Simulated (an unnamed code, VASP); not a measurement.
# HfS2 (2H HfS2 monolayer) in two plane-wave programs, part 2 of 2

Wanted: the spread between two codes on one cell, functional and k mesh. Of the first pair: The structure shown is the start of the unnamed-code relaxation below; VASP solves that cell, so the two are compared at the walk's first step.

VASP 6.6.1 and the unnamed code.

So far: The structure; the unnamed code: relaxation, PBE; VASP: single point, PBE, start cell, pair 1.

### 3. VASP: single point, PBE, start cell, pair 1 (continued)

Level of this step: PBE; plane waves and PAW (Hf_pv, S) (VASP).

Numbers of over 12 decimals in the logs are rounded to 6 here.

From OUTCAR (step 3):

```text
ion  position               nearest neighbor table
   1  0.000  0.000  0.500-   2 2.58   3 2.58   2 2.58   3 2.58   2 2.58   3 2.58
   2  0.333  0.667  0.594-   1 2.58   1 2.58   1 2.58
   3  0.333  0.667  0.406-   1 2.58   1 2.58   1 2.58

  LATTYP: Found a hexagonal cell.
 ALAT       =     3.5443130000
 C/A-ratio  =     4.6920235318

 Subroutine GETGRP returns: Found 12 space group operations
 (whereof 12 operations were pure point group operations)

The static configuration has the point symmetry D_3h.

 Found     10 irreducible k-points:

   k-points           NKPTS =     10   k-points in BZ     NKDIM =     10   number of bands    NBANDS=     17

   dimension x,y,z NGX =    24 NGY =   24 NGZ =  108
   dimension x,y,z NGXF=    48 NGYF=   48 NGZF=  216

   ENCUT  =  400.0 eV  29.40 Ry    5.42 a.u.   5.78  5.78 27.12*2*pi/ulx,y,z

   NELECT =      22.0000    total number of electrons

 k-points in reciprocal lattice and weights: Automatic mesh
   0.00000000  0.00000000  0.00000000       0.016
   0.12500000 -0.00000000  0.00000000       0.094
   0.25000000 -0.00000000  0.00000000       0.094
   0.37500000 -0.00000000  0.00000000       0.094
   0.50000000 -0.00000000  0.00000000       0.047
   0.12500000  0.12500000  0.00000000       0.094
   0.25000000  0.12500000  0.00000000       0.188
   0.37500000  0.12500000  0.00000000       0.188
   0.25000000  0.25000000  0.00000000       0.094
   0.37500000  0.25000000  0.00000000       0.094

 average (electrostatic) potential at core
       1 -45.3647       2 -93.3085       3 -93.3085

 E-fermi :  -2.7206

 k-point     1 :       0.0000    0.0000    0.0000
  band No.  band energies     occupation
    ...
      7      -4.7071      2.00000
      8      -4.7071      2.00000
      9      -3.7040      2.00000
     10      -3.7040      2.00000
     11      -3.5655      2.00000
     12      -0.4989      0.00000
     13       1.0152      0.00000
     14       1.0152      0.00000
     15       1.0299      0.00000
     16       1.0299      0.00000
    ...

 k-point     2 :       0.1250   -0.0000    0.0000
  band No.  band energies     occupation
    ...
      7      -5.2736      2.00000
      8      -4.5745      2.00000
      9      -4.3263      2.00000
     10      -3.9600      2.00000
     11      -3.3350      1.99999
     12      -0.8689      0.00000
     13       0.9746      0.00000
     14       0.9836      0.00000
     15       0.9904      0.00000
     16       1.4077      0.00000
    ...

 k-point     3 :       0.2500   -0.0000    0.0000
  band No.  band energies     occupation
    ...
      7      -6.1935      2.00000
      8      -5.1770      2.00000
      9      -4.4599      2.00000
     10      -4.2681      2.00000
     11      -3.4199      2.00000
     12      -1.6979      0.00000
     13       0.9991      0.00000
     14       1.2153      0.00000
     15       1.3529      0.00000
     16       2.2018      0.00000
    ...

  Total       -0.2773335     -0.2773335     -0.2673483     -0.0000000      0.0000000     -0.0000000
  in kB       -2.4559861     -2.4559860     -2.3675603     -0.0000004      0.0000000     -0.0000000
  external PRESSURE =      -2.4265108 kB  Pullay stress =       0.0000000 kB

  energy-cutoff  :      400.00
  volume of cell :      180.92
      direct lattice vectors                 reciprocal lattice vectors
     3.544313000  0.000000000  0.000000000     0.282142125  0.162894791  0.000000000
    -1.772156000  3.069465000  0.000000000     0.000000000  0.325789673  0.000000000
     0.000000000  0.000000000 16.630000000     0.000000000  0.000000000  0.060132291

 POSITION                                       TOTAL-FORCE (eV/Angst)
 -----------------------------------------------------------------------------------
      0.00000      0.00000      8.31500        -0.000000     -0.000000      0.000000
     -0.00000      2.04631      9.88284         0.000000      0.000000     -0.077968
     -0.00000      2.04631      6.74716         0.000000      0.000000      0.077968
 -----------------------------------------------------------------------------------
    total drift:                                0.000362      0.000000      0.000000

  FREE ENERGIE OF THE ION-ELECTRON SYSTEM (eV)
  ---------------------------------------------------
  free  energy   TOTEN  =       -22.2717181153 eV

  energy  without entropy=      -22.2717127264  energy(sigma->0) =      -22.27171542

 total charge
# of ion       s       p       d       tot
------------------------------------------
    1        0.307   6.475   1.477   8.259
    2        1.346   2.396   0.000   3.741
    3        1.346   2.396   0.000   3.741
--------------------------------------------------
tot          2.998  11.266   1.477  15.741

[... 3 further parts left out ...]
```

### 4. Differences

Known differences besides the potentials themselves: the data sets hold 38 valence electrons in the unnamed code (on its PAW soft_1 files) and 22 in VASP; the cutoff is 420 eV in the unnamed code and 400 eV in VASP. Total energies have different zeros and are not compared.

Forces (eV/Å; atoms numbered as in POSCAR):

```csv
atom,"unnamed code x, y, z","VASP x, y, z"
Hf1,"0.000, 0.000, 0.000","0.000, 0.000, 0.000"
S2,"0.000, 0.000, -0.014","0.000, 0.000, -0.078"
S3,"0.000, 0.000, 0.014","0.000, 0.000, 0.078"
```

The forces differ by 30 meV/Å r.m.s., where the r.m.s. force is 0.006 eV/Å in the unnamed code and 0.037 eV/Å in VASP: the atoms lie near their places of rest in the unnamed code, so a percentage would say little (all taken over all components). Where the cell holds vacuum, a pressure given here is an average over it and none of the material.

### 5. The unnamed code: relaxation, PBE

This run makes the geometry at which the two programs are then compared.

The structure compared here is the end of the unnamed-code relaxation.

This is the run of step 2 again, met here at its other cell.

### 6. VASP: single point, PBE, cell relaxed in part, pair 2

The same cell, functional, mesh and smearing now go to VASP, with its own data sets.

Contents of INCAR:

```
SYSTEM = HfS2
PREC = Accurate
ENCUT = 500
EDIFF = 1E-06
NELM = 120
ISMEAR = -1
SIGMA = 0.05
LREAL = .FALSE.
ALGO = Normal
GGA = PE
NBANDS = 17
LASPH = .TRUE.
LORBIT = 11
LWAVE = .FALSE.
LCHARG = .FALSE.
ISIF = 2
GGA_COMPAT = .FALSE.
EFERMI = MIDGAP
```

Contents of POSCAR:

```
HfS2
1.0
    3.5420697827      0.0000000000      0.0000000000
   -1.7710348914      3.0675224138      0.0000000000
    0.0000000000      0.0000000000     16.6300000000
Hf S
1 2
Direct
    0.0000000000      0.0000000000      0.5000000000
    0.3333333333      0.6666666667      0.5942738619
    0.3333333333      0.6666666667      0.4057261381
```

Contents of KPOINTS:

```
Automatic mesh
0
Gamma
8 8 1
0 0 0
```

The projector-augmented-wave data sets are Hf_pv and S (PBE family, release 64).

Command:

```console
> mpirun -np 1 vasp_std
```

Output:

```text
[... set-up lines as in an earlier step ...]
 entering main loop
       N       E                     dE             d eps       ncg     rms          rms(c)
DAV:   1     0.100077672307E+03    0.10008E+03   -0.99459E+03   420   0.964E+02
DAV:   2    -0.136149503142E+02   -0.11369E+03   -0.11243E+03   440   0.193E+02
DAV:   3    -0.240126685420E+02   -0.10398E+02   -0.10350E+02   467   0.542E+01
DAV:   4    -0.241886171953E+02   -0.17595E+00   -0.17556E+00   512   0.803E+00
[...]
DAV:  18    -0.222729311880E+02   -0.13651E-04   -0.43255E-07   369   0.250E-03    0.464E-03
DAV:  19    -0.222729419241E+02   -0.10736E-04   -0.63625E-07   322   0.230E-03    0.960E-04
DAV:  20    -0.222729426892E+02   -0.76518E-06   -0.37172E-08   318   0.689E-04
   1 F= -.22272943E+02 E0= -.22272940E+02  d E =-.538648E-05
```

Hardware: 1 MPI rank of Intel Xeon Platinum 8488C (Sapphire Rapids), shared host.

From OUTCAR (step 6):

```text
  Total       -0.2220196     -0.2220196     -0.2428832      0.0000000      0.0000000      0.0000000
  in kB       -1.9686335     -1.9686335     -2.1536290      0.0000000      0.0000000      0.0000000
  external PRESSURE =      -2.0302987 kB  Pullay stress =       0.0000000 kB

 POSITION                                       TOTAL-FORCE (eV/Angst)
 -----------------------------------------------------------------------------------
      0.00000      0.00000      8.31500        -0.000000     -0.000000     -0.000000
     -0.00000      2.04501      9.88277         0.000000     -0.000000     -0.070139
     -0.00000      2.04501      6.74723        -0.000000      0.000000      0.070139
 -----------------------------------------------------------------------------------
    total drift:                               -0.000000      0.000000     -0.000000

  FREE ENERGIE OF THE ION-ELECTRON SYSTEM (eV)
  ---------------------------------------------------
  free  energy   TOTEN  =       -22.2729426892 eV

  energy  without entropy=      -22.2729373028  energy(sigma->0) =      -22.27294000

[... 1 part as in an earlier step ...]

[... 2 further parts left out ...]
[key lines of the parts left out:]
E-fermi :  -2.7180
```

### 7. Side by side

What differs besides the data sets and the points named for the pairs above, as far as they apply: the data sets hold 38 valence electrons in the unnamed code (on its PAW soft_1 files) and 22 in VASP; the cutoff is 420 eV in the unnamed code and 500 eV in VASP; the unnamed code's pressure holds a Pulay correction, VASP's none. Total energies have different zeros and are not compared.

The two programs side by side:

```csv
quantity,unnamed code,VASP,difference
pressure (GPa),0.00,-0.20,+0.21
gap on the k mesh (eV),1.099,1.107,-0.009
```

Forces (eV/Å; atoms numbered as in POSCAR):

```csv
atom,"unnamed code x, y, z","VASP x, y, z"
Hf1,"0.000, 0.000, 0.000","0.000, 0.000, 0.000"
S2,"0.000, 0.000, -0.004","0.000, 0.000, -0.070"
S3,"0.000, 0.000, 0.004","0.000, 0.000, 0.070"
```

The forces differ by 31 meV/Å r.m.s., where the r.m.s. force is 0.002 eV/Å in the unnamed code and 0.033 eV/Å in VASP: the atoms lie near their places of rest in the unnamed code, so a percentage would say little (all taken over all components). A gap on the mesh is an upper bound, since the band edges may lie between its points; neither run holds spin-orbit coupling, which can move the band edges of a compound of Hf. Where the cell holds vacuum, a pressure given here is an average over it and none of the material.

### 8. What came out

```yaml
r_m_s_force_difference_single_point_pbe_start_cell_pair_1: 30 meV/Å
r_m_s_force_difference_single_point_pbe_cell_relaxed_in_part_pair_2: 31 meV/Å
```

In words: The r.m.s. force difference is 31 meV/Å (single point, PBE, cell relaxed in part, pair 2), beyond the 12 meV/Å picked in this series as the mark of a large difference. The data sets hold unlike numbers of valence electrons (38 in the unnamed code and 22 in VASP), so part of the differences may come from the potentials. What causes the difference of the single point, PBE, start cell, pair 1 pair stays open here. What causes the difference of the single point, PBE, cell relaxed in part, pair 2 pair stays open here. How closely two codes agree says nothing of how well the functional describes the real material.

[Lines on the potential files, build, host, timing and source positions are cut from VASP's logs without a mark.]

[Logs are printed without paths, hosts, clocks, repeated set-up lines and the standing remarks that a program may print on its own settings, such as how far it seeks lower states.]

[Hosts, paths, dates, database ids (printed as entryN), source tags and the programs' standing remarks are cut or masked in the printed files.]

[VASP runs that did not converge can be left out without a line of their own.]
